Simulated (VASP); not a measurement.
Method: LDA (Ceperley-Alder, Perdew-Zunger), VASP's LDA PAW potentials (set 64) (plane waves; VASP 6.6.1).

VASP input:

INCAR:
```
SYSTEM  =  HfS2
PREC  =  Accurate; ENCUT  =  400; LREAL  =  .FALSE.
LASPH  =  .TRUE.
EDIFF  =  1E-8; NELM  =  100; ALGO  =  Normal
LMAXMIX  =  6
ISMEAR  =  0; SIGMA  =  0.01
LWAVE  =  .FALSE.; LCHARG  =  .FALSE.
LEPSILON  =  .TRUE.
```

### POSCAR
```
HfS2
11.3715150
  0.1564633430  -0.2710024418   0.0000000000
  0.1564633430   0.2710024418   0.0000000000
  0.0000000000   0.0000000000   0.4999999821
Hf S
1 2
Cartesian
  0.0000000000   0.0000000000   0.0000000000
  0.1564633430   0.0903343279   0.1268159928
  0.1564633430  -0.0903343279   0.3731839893
```

### KPOINTS
```
Automatic mesh
0
Gamma
7 7 4
0 0 0
```

POTCAR, in this order: Hf_pv S (LDA.64 set). Program: vasp_std.

Output of the run:

File OUTCAR:
```
 ion  position               nearest neighbor table
   1  0.000  0.000  0.000-   2 2.51   3 2.51   3 2.51   2 2.51   3 2.51   2 2.51
   2  0.333  0.667  0.254-   1 2.51   1 2.51   1 2.51
   3  0.667  0.333  0.746-   1 2.51   1 2.51   1 2.51
  LATTYP: Found a hexagonal cell.
 ALAT       =     3.5584503289
 C/A-ratio  =     1.5978183679
 Subroutine PRICEL returns:
 Original cell was already a primitive cell.
 Subroutine GETGRP returns: Found 12 space group operations
The static configuration has the point symmetry D_3d.
The dynamic configuration has the point symmetry D_3d.
 Subroutine INISYM returns: Found 12 space group operations
 Subroutine IBZKPT returns following result:
 Found     28 irreducible k-points:

 Following reciprocal coordinates:
            Coordinates               Weight
  0.000000  0.000000  0.000000      1.000000
  0.142857 -0.000000  0.000000      6.000000
  0.285714  0.000000  0.000000      6.000000
  0.428571 -0.000000  0.000000      6.000000
  0.142857  0.142857  0.000000      6.000000
  0.285714  0.142857  0.000000     12.000000
  0.428571  0.142857  0.000000      6.000000
  0.285714  0.285714  0.000000      6.000000
  0.000000  0.000000  0.250000      2.000000
  0.142857 -0.000000  0.250000      6.000000
 -0.000000  0.142857  0.250000      6.000000
  0.285714  0.000000  0.250000      6.000000
  0.000000  0.285714  0.250000      6.000000
  0.428571 -0.000000  0.250000      6.000000
 -0.000000  0.428571  0.250000      6.000000
  0.142857  0.142857  0.250000     12.000000
  0.285714  0.142857  0.250000     12.000000
 -0.142857  0.428571  0.250000     12.000000
  0.428571  0.142857  0.250000     12.000000
  0.285714  0.285714  0.250000     12.000000
  0.000000  0.000000  0.500000      1.000000
  0.142857 -0.000000  0.500000      6.000000
  0.285714  0.000000  0.500000      6.000000
  0.428571 -0.000000  0.500000      6.000000
  0.142857  0.142857  0.500000      6.000000
  0.285714  0.142857  0.500000     12.000000
  0.428571  0.142857  0.500000      6.000000
  0.285714  0.285714  0.500000      6.000000
 Subroutine IBZKPT_HF returns following result:
   k-points           NKPTS =     28   k-points in BZ     NKDIM =     28   number of bands    NBANDS=     15
   number of dos      NEDOS =    301   number of ions     NIONS =      3
   total plane-waves  NPLWV =  23040
   dimension x,y,z NGX =    24 NGY =   24 NGZ =   40
   dimension x,y,z NGXF=    48 NGYF=   48 NGZF=   80
   ions per type =               1   2
   PREC   = accura    normal or accurate (medium, high low for compatibility)
   ISTART =      0    job   : 0-new  1-cont  2-samecut
   ICHARG =      2    charge: 1-file 2-atom 10-const
   ISPIN  =      1    spin polarized calculation?
   LNONCOLLINEAR =      F non collinear calculations
   LSORBIT =      F    spin-orbit coupling
   INIWAV =      1    electr: 0-lowe 1-rand  2-diag
   ENCUT  =  400.0 eV  29.40 Ry    5.42 a.u.   5.80  5.80  9.27*2*pi/ulx,y,z
   NELM   =    100;   NELMIN=  2; NELMDL= -5     # of ELM steps
   EDIFF  = 0.1E-07   stopping-criterion for ELM
   LREAL  =      F    real-space projection
   NLSPLINE    = F    spline interpolate recip. space projectors
   LMAXMIX     =    6 max onsite mixed and CHGCAR
   VOSKOWN=      0    Vosko Wilk Nusair interpolation
   EDIFFG = 0.1E-06   stopping-criterion for IOM
   NSW    =      0    number of steps for IOM
   NBLOCK =      1;   KBLOCK =      1    inner block; outer block
   IBRION =     -1    ionic relax: 0-MD 1-quasi-New 2-CG
   NFREE  =      0    steps in history (QN), initial steepest desc. (CG)
   ISIF   =      2    stress and relaxation
   ISYM   =      2    0-nonsym 1-usesym 2-fastsym
   TEIN   =    0.0    initial temperature
...
```

### OUTCAR
```


 HEAD OF MICROSCOPIC STATIC DIELECTRIC TENSOR (INDEPENDENT PARTICLE, excluding Hartree and local field effects)
 ------------------------------------------------------
          14.906360    -0.000000    -0.000000
           0.000000    14.906358    -0.000000
          -0.000000     0.000000     9.546310
 ------------------------------------------------------

 MACROSCOPIC STATIC DIELECTRIC TENSOR (including local field effects in DFT)
 ------------------------------------------------------
          13.938991     0.000000     0.000000
           0.000000    13.938989    -0.000000
           0.000000    -0.000000     6.726702
 ------------------------------------------------------

 PIEZOELECTRIC TENSOR (including local field effects)  for field in x, y, z        (e  Angst)
          XX          YY          ZZ          XY          YZ          ZX
  --------------------------------------------------------------------------------
  x     0.00000     0.00000     0.00000     0.00000     0.00000     0.00000
  y     0.00000     0.00000     0.00000     0.00000     0.00000     0.00000
  z     0.00000     0.00000     0.00000     0.00000     0.00000     0.00000

 PIEZOELECTRIC TENSOR (including local field effects)  for field in x, y, z        (C/m^2)
          XX          YY          ZZ          XY          YZ          ZX
  --------------------------------------------------------------------------------
  x     0.00000     0.00000     0.00000     0.00000     0.00000     0.00000
  y     0.00000     0.00000     0.00000     0.00000     0.00000     0.00000
  z     0.00000     0.00000     0.00000     0.00000     0.00000     0.00000

 BORN EFFECTIVE CHARGES (including local field effects) (in |e|, cummulative output)
 ---------------------------------------------------------------------------------
 ion    1
    1     7.50852     0.00000     0.00000
    2     0.00000     7.50852    -0.00000
    3     0.00000     0.00000     2.16891
 ion    2
    1    -3.75426     0.00000     0.00000
    2     0.00000    -3.75426     0.00000
    3    -0.00000     0.00000    -1.08445
 ion    3
    1    -3.75426     0.00000     0.00000
    2     0.00000    -3.75426     0.00000
    3     0.00000     0.00000    -1.08445
```
(Selected blocks of OUTCAR.)

The dielectric response may not be converged in the k-mesh; for small gaps it tends to come out too large. Tensors are in the Cartesian frame of the cell as typed.

The compound is HfS2 in the 1T layered structure. It was relaxed first, which changed the volume by -7 %.
